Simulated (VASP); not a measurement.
## Ge2SeO with PBE + D3: from relaxation to properties

Aim: relax Ge2SeO, then compute properties on the relaxed cell. The steps: first try, rough relaxation of the start cell, relaxing cell and atoms (PBE + D3), second relaxation, single point with fields (PBE + D3), bands along the symmetry lines (PBE + D3), total and projected DOS (PBE + D3) and bands along the symmetry lines (PBE + D3 + SOC). The cell is invented: it takes the structure of a Materials Project entry for GeSe (space group 225 there), with some of its atoms replaced by other elements, volume scaled by an estimate. It may not be a known or stable phase.

Program: VASP 6.6.1. Level of theory: PBE with D3; plane waves and PAW (Se, Ge_d, O). Results are calculated unless marked as measured.

## 1. Set-up

Before any relaxation, the start is as follows. Symmetry: R-3m, No. 166, trigonal system. Conventional cell: a = 3.667 Å, b = 3.667 Å, c = 17.963 Å, α = 90.00°, β = 90.00°, γ = 120.00°. Se has 6 Ge at 2.59 Å nearest. Ge has 3 Se at 2.59 Å and 3 O at 2.59 Å nearest. O has 6 Ge at 2.59 Å nearest. It derives from GeSe. it takes the structure of a Materials Project entry for GeSe (space group 225 there), with some of its atoms replaced by other elements, volume scaled by an estimate. Farther neighbours and most contacts between anions are not listed.

## 2. First try

This run is made with a changed input; what comes of it follows.

File INCAR:

```
SYSTEM = Ge2SeO
PREC = Accurate
ENCUT = 520
EDIFF = 1E-06
NELM = 59
ISMEAR = -1
SIGMA = 5
LREAL = .FALSE.
ALGO = Normal
GGA = PE
IVDW = 11
NBANDS = 26
LORBIT = 11
LWAVE = .FALSE.
LCHARG = .FALSE.
KPAR = 2
IBRION = 2
NSW = 30
ISIF = 3
EDIFFG = -0.01
```

File POSCAR:

```
Ge2SeO
1.0
    1.8333380000      1.0584780000      5.9876580000
   -1.8333380000      1.0584780000      5.9876580000
    0.0000000000     -2.1169570000      5.9876580000
Se Ge O
1 2 1
Direct
    0.0000000000      0.0000000000      0.0000000000
    0.7500000000      0.7500000000      0.7500000000
    0.2500000000      0.2500000000      0.2500000000
    0.5000000000      0.5000000000      0.5000000000
```

File KPOINTS:

```
Automatic mesh
0
Gamma
6 6 6
0 0 0
```

PAW data sets: Se, Ge_d and O (PBE family, release 64).

On the command line:

```sh
mpirun -np 2 vasp_std
```

The log of the run:

```text
[banner, memory and clock lines left out]
running    2 mpi-ranks, on    1 nodes
[...]
LDA part: xc-table for (Slater+PW92), standard interpolation
 POSCAR, INCAR and KPOINTS ok, starting setup
[...]
entering main loop
       N       E                     dE             d eps       ncg     rms          rms(c)
DAV:   1     0.304180667891E+03    0.30418E+03   -0.20358E+04  1930   0.367E+03
DAV:   2    -0.648702768224E+01   -0.31067E+03   -0.29860E+03  1728   0.697E+02
DAV:   3    -0.674765175773E+02   -0.60989E+02   -0.58094E+02  1970   0.182E+02
DAV:   4    -0.721215882910E+02   -0.46451E+01   -0.43137E+01  1940   0.449E+01
[...]
DAV:  20    -0.724505010207E+02   -0.20651E-05   -0.20661E-05   858   0.930E-04    0.961E-05
DAV:  21    -0.724505025057E+02   -0.14851E-05   -0.14887E-05   856   0.748E-04    0.883E-05
DAV:  22    -0.724505034706E+02   -0.96491E-06   -0.96437E-06   852   0.540E-04
|                                                                             |
|           W    W    AA    RRRRR   N    N  II  N    N   GGGG   !!!           |
|           W    W   A  A   R    R  NN   N  II  NN   N  G    G  !!!           |
|           W    W  A    A  R    R  N N  N  II  N N  N  G       !!!           |
|           W WW W  AAAAAA  RRRRR   N  N N  II  N  N N  G  GGG   !            |
|           WW  WW  A    A  R   R   N   NN  II  N   NN  G    G                |
|           W    W  A    A  R    R  N    N  II  N    N   GGGG   !!!           |
|                                                                             |
|     Your highest band is occupied at some k-points! Unless you are          |
|     performing a calculation for an insulator or semiconductor, without     |
|     unoccupied bands, you have included TOO FEW BANDS!! Please increase     |
|     the parameter NBANDS in file INCAR to ensure that the highest band      |
|     is unoccupied at all k-points. It is always recommended to include      |
|     a few unoccupied bands to accelerate the convergence of                 |
|     molecular-dynamics runs (even for insulators or semiconductors),        |
|     since the presence of unoccupied bands improves wavefunction            |
|     prediction and helps to suppress 'band-crossings'.                      |
|                                                                             |

   1 F= -.73167883E+02 E0= -.28634842E+02  d E =-.731679E+02
[...]
N       E                     dE             d eps       ncg     rms          rms(c)
DAV:   1    -0.220653074302E+03   -0.14820E+03   -0.77941E+03  1852   0.257E+03    0.896E+01
DAV:   2    -0.131055562524E+03    0.89598E+02   -0.45035E+02  2004   0.191E+02    0.377E+01
DAV:   3    -0.881347172212E+02    0.42921E+02   -0.80494E+01  1670   0.699E+01    0.315E+01
DAV:   4    -0.856901813570E+02    0.24445E+01   -0.39551E+00  1696   0.167E+01    0.208E+01
DAV:   5    -0.819576323465E+02    0.37325E+01   -0.40001E+00  2036   0.108E+01    0.608E+00
DAV:   6    -0.816566774925E+02    0.30095E+00   -0.12343E+00  1666   0.894E+00    0.429E+00
 hard stop encountered!  aborting job ...
|                                                                             |
|           W    W    AA    RRRRR   N    N  II  N    N   GGGG   !!!           |
|           W    W   A  A   R    R  NN   N  II  NN   N  G    G  !!!           |
|           W    W  A    A  R    R  N N  N  II  N N  N  G       !!!           |
|           W WW W  AAAAAA  RRRRR   N  N N  II  N  N N  G  GGG   !            |
|           WW  WW  A    A  R   R   N   NN  II  N   NN  G    G                |
|           W    W  A    A  R    R  N    N  II  N    N   GGGG   !!!           |
|                                                                             |
|     The electronic self-consistency was not achieved in the given           |
|     number of steps (NELM). The forces and other quantities evaluated       |
|     might not be reliable so examine the results carefully. If you find     |
|     spurious results, we suggest increasing NELM, if you were close to      |
|     convergence or switching to a different ALGO or adjusting the           |
|     density mixing parameters otherwise.                                    |
|                                                                             |

 soft stop encountered!  aborting job ...
|                                                                             |
|           W    W    AA    RRRRR   N    N  II  N    N   GGGG   !!!           |
|           W    W   A  A   R    R  NN   N  II  NN   N  G    G  !!!           |
|           W    W  A    A  R    R  N N  N  II  N N  N  G       !!!           |
|           W WW W  AAAAAA  RRRRR   N  N N  II  N  N N  G  GGG   !            |
|           WW  WW  A    A  R   R   N   NN  II  N   NN  G    G                |
|           W    W  A    A  R    R  N    N  II  N    N   GGGG   !!!           |
|                                                                             |
|     Your highest band is occupied at some k-points! Unless you are          |
|     performing a calculation for an insulator or semiconductor, without     |
|     unoccupied bands, you have included TOO FEW BANDS!! Please increase     |
|     the parameter NBANDS in file INCAR to ensure that the highest band      |
|     is unoccupied at all k-points. It is always recommended to include      |
|     a few unoccupied bands to accelerate the convergence of                 |
|     molecular-dynamics runs (even for insulators or semiconductors),        |
|     since the presence of unoccupied bands improves wavefunction            |
|     prediction and helps to suppress 'band-crossings'.                      |
|                                                                             |

   2 F= -.82262635E+02 E0= -.34096631E+02  d E =-.963320E+02
 deleting file STOPCAR
```

The job ended after 4.2 min (2 MPI ranks of AMD EPYC 7R43, shared host; peak memory 0.66 GiB).

Lines that name or quote the potential files are left out of all logs, and their timing lines are given in words.

The run was stopped at its time limit, by a STOPCAR file.

By then 1 ionic step had been finished.

The fault in the input: smearing far too wide (ISMEAR = -1 and SIGMA = 5.0). Lower SIGMA until the entropy term is about 1 meV an atom.

## 3. Rough relaxation of the start cell

The start is only an estimate, so a cheap relaxation brings it near a minimum before any careful run.

File INCAR:

```
SYSTEM = Ge2SeO
PREC = Normal
ENCUT = 520
EDIFF = 1E-05
NELM = 60
ISMEAR = 0
SIGMA = 0.05
LREAL = .FALSE.
ALGO = Fast
GGA = PE
IVDW = 11
NBANDS = 26
LORBIT = 11
LWAVE = .FALSE.
LCHARG = .FALSE.
KPAR = 2
IBRION = 2
NSW = 40
ISIF = 3
EDIFFG = -0.04
```

POSCAR is that of step 2.

File KPOINTS:

```
Automatic mesh
0
Gamma
5 5 5
0 0 0
```

On the command line:

```sh
mpirun -np 2 vasp_std
```

The log of the run:

```text
[... set-up lines as in an earlier step ...]
 entering main loop
       N       E                     dE             d eps       ncg     rms          rms(c)
DAV:   1     0.337421842622E+03    0.33742E+03   -0.20311E+04  1162   0.368E+03
DAV:   2     0.374376537314E+02   -0.29998E+03   -0.29180E+03  1012   0.711E+02
DAV:   3    -0.175105595533E+02   -0.54948E+02   -0.54006E+02  1124   0.183E+02
DAV:   4    -0.203007304911E+02   -0.27902E+01   -0.27764E+01  1220   0.439E+01
DAV:   5    -0.203512714736E+02   -0.50541E-01   -0.50475E-01  1176   0.671E+00    0.974E+00
RMM:   6    -0.192016154674E+02    0.11497E+01   -0.67703E+00  1135   0.106E+01    0.106E+01
RMM:   7    -0.181640743007E+02    0.10375E+01   -0.10433E+00  1108   0.478E+00    0.268E+00
RMM:   8    -0.180955428570E+02    0.68531E-01   -0.18505E-01  1157   0.225E+00    0.148E+00
RMM:   9    -0.180817203242E+02    0.13823E-01   -0.61082E-02  1134   0.166E+00    0.231E-01
RMM:  10    -0.180815919116E+02    0.12841E-03   -0.74735E-03  1183   0.636E-01    0.858E-02
RMM:  11    -0.180817290847E+02   -0.13717E-03   -0.19283E-03  1340   0.248E-01    0.334E-02
RMM:  12    -0.180817683638E+02   -0.39279E-04   -0.22939E-04   992   0.932E-02    0.179E-02
RMM:  13    -0.180817670566E+02    0.13072E-05   -0.67250E-05   886   0.494E-02
   1 F= -.18799147E+02 E0= -.18799146E+02  d E =-.187991E+02
 curvature:   0.00 expect dE= 0.000E+00 dE for cont linesearch  0.000E+00
 trial: gam= 0.00000 g(F)=  0.865E+00 g(S)=  0.162E+00 ort = 0.000E+00 (trialstep = 0.100E+01)
 search vector abs. value=  0.103E+01
 bond charge predicted
       N       E                     dE             d eps       ncg     rms          rms(c)
DAV:   1    -0.184297787151E+02   -0.34801E+00   -0.32353E+02  1236   0.261E+02    0.943E+00
RMM:   2    -0.188370461886E+02   -0.40727E+00   -0.22865E+01  1140   0.476E+01    0.443E+00
RMM:   3    -0.188415204220E+02   -0.44742E-02   -0.38572E+00  1230   0.188E+01    0.332E+00
RMM:   4    -0.186899096135E+02    0.15161E+00   -0.97614E-01  1242   0.801E+00    0.961E-01
RMM:   5    -0.186740607145E+02    0.15849E-01   -0.16424E-01  1279   0.334E+00    0.368E-01
RMM:   6    -0.186748422882E+02   -0.78157E-03   -0.18351E-02  1341   0.112E+00    0.181E-01
RMM:   7    -0.186750384240E+02   -0.19614E-03   -0.31124E-03  1228   0.445E-01    0.682E-02
RMM:   8    -0.186750348559E+02    0.35681E-05   -0.96496E-04  1187   0.259E-01    0.374E-02
RMM:   9    -0.186750484410E+02   -0.13585E-04   -0.25995E-04  1162   0.120E-01    0.261E-02
RMM:  10    -0.186750462151E+02    0.22259E-05   -0.61419E-05   890   0.720E-02
   2 F= -.19403702E+02 E0= -.19403678E+02  d E =-.604556E+00
[...]
3 F= -.19427514E+02 E0= -.19427421E+02  d E =-.628367E+00
[...]
4 F= -.19601481E+02 E0= -.19601057E+02  d E =-.173968E+00
[...]
5 F= -.19601496E+02 E0= -.19601072E+02  d E =-.173983E+00
[...]
6 F= -.19604012E+02 E0= -.19603588E+02  d E =-.251629E-02
[...]
7 F= -.19604457E+02 E0= -.19604033E+02  d E =-.296071E-02
[...]
8 F= -.19604566E+02 E0= -.19604142E+02  d E =-.307009E-02
 curvature:  -0.74 expect dE=-0.610E-03 dE for cont linesearch -0.736E-04
 ZBRENT: bracketing found
 ZBRENT: interpolating
 opt :   1.8416  next Energy=   -19.604689 (dE=-0.319E-02)
 bond charge predicted
       N       E                     dE             d eps       ncg     rms          rms(c)
DAV:   1    -0.189099885700E+02   -0.86737E-03   -0.95477E-02  1202   0.243E+00    0.214E-01
RMM:   2    -0.189094127609E+02    0.57581E-03   -0.18544E-03  1157   0.447E-01    0.121E-01
RMM:   3    -0.189091649243E+02    0.24784E-03   -0.52176E-04  1175   0.228E-01    0.583E-02
RMM:   4    -0.189091139827E+02    0.50942E-04   -0.23438E-04  1142   0.135E-01    0.113E-02
RMM:   5    -0.189091146290E+02   -0.64628E-06   -0.37942E-05   827   0.706E-02
   9 F= -.19604642E+02 E0= -.19604218E+02  d E =-.314543E-02
 curvature:  -1.23 expect dE=-0.494E-03 dE for cont linesearch -0.206E-04
 trial: gam=-0.04796 g(F)=  0.100E-03 g(S)=  0.302E-03 ort = 0.263E-03 (trialstep = 0.120E+01)
 search vector abs. value=  0.386E-03
 reached required accuracy - stopping structural energy minimisation
```

The job ended after 3.7 min (2 MPI ranks; peak memory 0.42 GiB; 7.3 min of CPU time).

Parts of OUTCAR (step 3):

```text
ion  position               nearest neighbor table
   1  0.000  0.000  0.000-   2 2.59   2 2.59   3 2.59   3 2.59   2 2.59   3 2.59
   2  0.750  0.750  0.750-   1 2.59   1 2.59   1 2.59
   3  0.250  0.250  0.250-   1 2.59   1 2.59   1 2.59
   4  0.500  0.500  0.500-

  LATTYP: Found a trigonal (rhomboedric) cell.
 ALAT       =     6.3508701942
 COS(alpha) =     0.8333333613

 Subroutine GETGRP returns: Found 12 space group operations
 (whereof 12 operations were pure point group operations)

The static configuration has the point symmetry D_3d.

 Found     19 irreducible k-points:

   k-points           NKPTS =     19   k-points in BZ     NKDIM =     19   number of bands    NBANDS=     26

   dimension x,y,z NGX =    36 NGY =   36 NGZ =   36
   dimension x,y,z NGXF=    72 NGYF=   72 NGZF=   72

   ENCUT  =  520.0 eV  38.22 Ry    6.18 a.u.  11.81 11.81 11.81*2*pi/ulx,y,z

   NELECT =      40.0000    total number of electrons

 k-points in reciprocal lattice and weights: Automatic mesh
   0.00000000  0.00000000  0.00000000       0.008
   0.20000000  0.00000000  0.00000000       0.048
   0.40000000  0.00000000  0.00000000       0.048
   0.20000000  0.20000000  0.00000000       0.048
   0.40000000  0.20000000  0.00000000       0.096
  -0.40000000  0.20000000  0.00000000       0.096
  -0.20000000  0.20000000  0.00000000       0.048
   0.40000000  0.40000000  0.00000000       0.048
  -0.40000000  0.40000000  0.00000000       0.048
[...]
0.40000000  0.40000000  0.40000000       0.016
  -0.40000000  0.40000000  0.40000000       0.048

 Edisp (eV)   -0.69544

 average (electrostatic) potential at core
       1 -53.1872       2 -74.3381       3 -74.3381       4 -70.2377

 E-fermi :   5.5667

 k-point     1 :       0.0000    0.0000    0.0000
  band No.  band energies     occupation
    ...
     15       2.0211      2.00000
     16       2.0211      2.00000
     17       2.9388      2.00000
     18       4.0957      2.00000
     19       4.0957      2.00000
     20       5.8033      0.00000
     21       6.0334      0.00000
     22       7.2259      0.00000
     23       7.2259      0.00000
     24      10.8150      0.00000
    ...

 k-point     2 :       0.2000    0.0000    0.0000
  band No.  band energies     occupation
    ...
     16       1.7188      2.00000
     17       2.6228      2.00000
     18       3.4905      2.00000
     19       3.5008      2.00000
     20       4.2140      2.00000
     21       7.2174      0.00000
     22       7.9222      0.00000
     23       8.4914      0.00000
     24       9.9607      0.00000
     25      10.1170      0.00000
    ...

 k-point     3 :       0.4000    0.0000    0.0000
  band No.  band energies     occupation
    ...
     16       1.3026      2.00000
     17       1.7586      2.00000
     18       2.8219      2.00000
     19       2.9041      2.00000
     20       3.3642      2.00000
     21       7.0772      0.00000
     22       8.3674      0.00000
     23       8.4375      0.00000
     24       9.0383      0.00000
     25      10.4503      0.00000
    ...

 Edisp (eV)   -0.69553

  Total       0.08420     0.08420    -0.10414     0.00000     0.00000     0.00000
  in kB       1.90939     1.90939    -2.36163     0.00000     0.00000     0.00000
  external pressure =        0.49 kB  Pullay stress =        0.00 kB

  energy-cutoff  :      520.00
  volume of cell :       70.65
      direct lattice vectors                 reciprocal lattice vectors
     1.855770564  1.071429452  5.922372319     0.269429858  0.155555379  0.056283760
    -1.855770564  1.071429452  5.922372319    -0.269429858  0.155555379  0.056283760
     0.000000000 -2.142859902  5.922372316     0.000000000 -0.311110759  0.056283734

 POSITION                                       TOTAL-FORCE (eV/Angst)
 -----------------------------------------------------------------------------------
      0.00000     -0.00000      0.00000         0.000000     -0.000000      0.000000
      0.00000     -0.00000     13.59961        -0.000000      0.000000     -0.032249
      0.00000     -0.00000      4.16751         0.000000     -0.000000      0.032249
      0.00000     -0.00000      8.88356        -0.000000     -0.000000      0.000000
 -----------------------------------------------------------------------------------
    total drift:                               -0.000000      0.000000      0.000000

  FREE ENERGIE OF THE ION-ELECTRON SYSTEM (eV)
  ---------------------------------------------------
  free  energy   TOTEN  =       -19.6046416165 eV

  energy  without entropy=      -19.6037935943  energy(sigma->0) =      -19.60421761

 reached required accuracy - stopping structural energy minimisation

 total charge
# of ion       s       p       d       tot
------------------------------------------
    1        1.471   2.321   0.039   3.831
    2        1.366   0.639  10.031  12.036
    3        1.366   0.639  10.031  12.036
    4        1.602   3.241   0.000   4.843
--------------------------------------------------
tot          5.806   6.839  20.101  32.746

[... 3 further parts left out ...]
```

CONTCAR:

```
Ge2SeO
   1.00000000000000
     1.8557705637343649    1.0714294515423264    5.9223723185688728
    -1.8557705637343649    1.0714294515423264    5.9223723185688728
     0.0000000000000000   -2.1428599015730070    5.9223723160730968
  Se              Ge              O
     1     2     1
Direct
     0.0000000000000000    0.0000000000000000    0.0000000000000000
     0.7654368439065682    0.7654368439065682    0.7654368438443541
     0.2345631560934318    0.2345631560934318    0.2345631561556460
     0.5000000000000000    0.5000000000000000    0.5000000000000000
```

The k-mesh is coarse for a metal. This relaxation is a rough one on cheap settings, only to bring the start near its minimum. The run keeps the 12 symmetry operations of its start, so it cannot find a distortion of lower symmetry.

The steps of the relaxation:

```tsv
step	energy less that of the first step (eV)	largest force (eV/Å)	pressure (GPa)	volume (Å³)
1	0.0000	2.9937	4.78	69.72
2	-0.6046	1.1782	-4.49	75.09
3	-0.6284	0.8620	-5.97	76.28
4	-0.8023	0.0613	0.42	70.19
5	-0.8023	0.0782	0.40	70.26
6	-0.8049	0.0053	0.21	70.48
7	-0.8053	0.0359	0.18	70.57
8	-0.8054	0.0818	0.03	70.73
9	-0.8055	0.0322	0.05	70.65
```

```tsv
conventional cell, symmetrised	before	after	change
a (Å)	3.667	3.712	+1.2 %
b (Å)	3.667	3.712	+1.2 %
c (Å)	17.963	17.767	-1.1 %
volume (Å³/atom)	17.43	17.66	+1.3 %
```

The atoms that moved most (Å, as changes of fractional coordinates times the final cell):

```tsv
atom	dx	dy	dz	length
Ge2	0.000	0.000	0.274	0.274
Ge3	0.000	0.000	-0.274	0.274
```

Final coordinates:

```xyz
4
Lattice="1.8558 1.0714 5.9224 -1.8558 1.0714 5.9224 0.0000 -2.1429 5.9224" Properties=species:S:1:pos:R:3 pbc="T T T"
Se    0.0000    0.0000    0.0000
Ge    0.0000    0.0000   13.5996
Ge    0.0000    0.0000    4.1675
O     0.0000    0.0000    8.8836
```

Numbers from this step:

```
electrons                       : 40
bands                           : 26
irreducible k-points            : 19
symmetry operations             : 12
free energy (TOTEN)             : -19.60 eV
energy at zero smearing         : -19.60 eV
Fermi energy                    : 5.567 eV
pressure                        : 0.04857 GPa
metallic                        : yes
SCF cycles over all ionic steps : 68
```

It ends with a largest force of 0.032 eV/Å and a pressure of 0.05 GPa.

[end of part 1 of 4]

[Lines on the potential files, build, host, timing and source positions are cut from VASP's logs without a mark.]

[Logs are printed without paths, hosts, clocks, repeated set-up lines and the standing remarks that a program may print on its own settings, such as how far it seeks lower states.]

[Hosts, paths, dates, database ids (printed as entryN), source tags and the programs' standing remarks are cut or masked in the printed files.]

[A measured line is paired with the nearest computed mode of its activity, which favours agreement.]

[In band tables of VASP the shares of atoms and orbitals are scaled to a sum of 1 inside the atoms' spheres.]
